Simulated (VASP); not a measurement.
OSZICAR of a VASP run on K2PtC2 (space group P-3m1):

### OSZICAR
```
       N       E                     dE             d eps       ncg     rms          rms(c)
DAV:   1     0.248131072776E+03    0.24813E+03   -0.16721E+04  1496   0.147E+03
DAV:   2    -0.100008669759E+02   -0.25813E+03   -0.25079E+03  1792   0.378E+02
DAV:   3    -0.318964649392E+02   -0.21896E+02   -0.21733E+02  2136   0.984E+01
DAV:   4    -0.327467325571E+02   -0.85027E+00   -0.84733E+00  2168   0.189E+01
DAV:   5    -0.327956658563E+02   -0.48933E-01   -0.48914E-01  2400   0.318E+00    0.179E+01
DAV:   6    -0.292411736084E+02    0.35545E+01   -0.12804E+01  1788   0.195E+01    0.744E+00
DAV:   7    -0.289380794390E+02    0.30309E+00   -0.35422E+00  1816   0.100E+01    0.561E+00
DAV:   8    -0.289248215518E+02    0.13258E-01   -0.31573E-01  2124   0.280E+00    0.282E+00
DAV:   9    -0.289161754234E+02    0.86461E-02   -0.44899E-02  1704   0.156E+00    0.115E+00
DAV:  10    -0.289179468135E+02   -0.17714E-02   -0.54108E-03  1716   0.520E-01    0.224E-01
DAV:  11    -0.289194566570E+02   -0.15098E-02   -0.33615E-03  1676   0.346E-01    0.111E-01
DAV:  12    -0.289198177642E+02   -0.36111E-03   -0.78093E-04  1744   0.194E-01    0.448E-02
DAV:  13    -0.289199188518E+02   -0.10109E-03   -0.19365E-04  1844   0.726E-02    0.197E-02
DAV:  14    -0.289199369359E+02   -0.18084E-04   -0.34316E-05  1880   0.400E-02    0.984E-03
DAV:  15    -0.289199437636E+02   -0.68277E-05   -0.99673E-06  1624   0.202E-02    0.286E-03
DAV:  16    -0.289199440766E+02   -0.31293E-06   -0.71977E-07  1292   0.530E-03
   1 F= -.28919944E+02 E0= -.28919944E+02  d E =-.209087E-10  mag=     0.0000    -0.0000    -0.0000
       N       E                     dE             ncg
       N       E                     dE             ncg
       N       E                     dE             ncg
```

Task: Which electronic solver shows in the log?

Result: It is blocked Davidson (ALGO = Normal, or the opening steps of other solvers). The INCAR had ALGO = Normal.

Task: How was spin treated?

Result: With non-collinear spinors: mag has three components.

Task: Can the final energy be trusted as converged?

Result: The run converged. It stopped with EDIFF = 1E-6, NELM = 100 (PBEsol GGA with spin-orbit coupling, plane waves, VASP's PBE PAW potentials (set 64)).

The structure comes from a computed database's K2PtC2 entry (P-3m1); how it stands against other phases isn't given here. It was relaxed first.
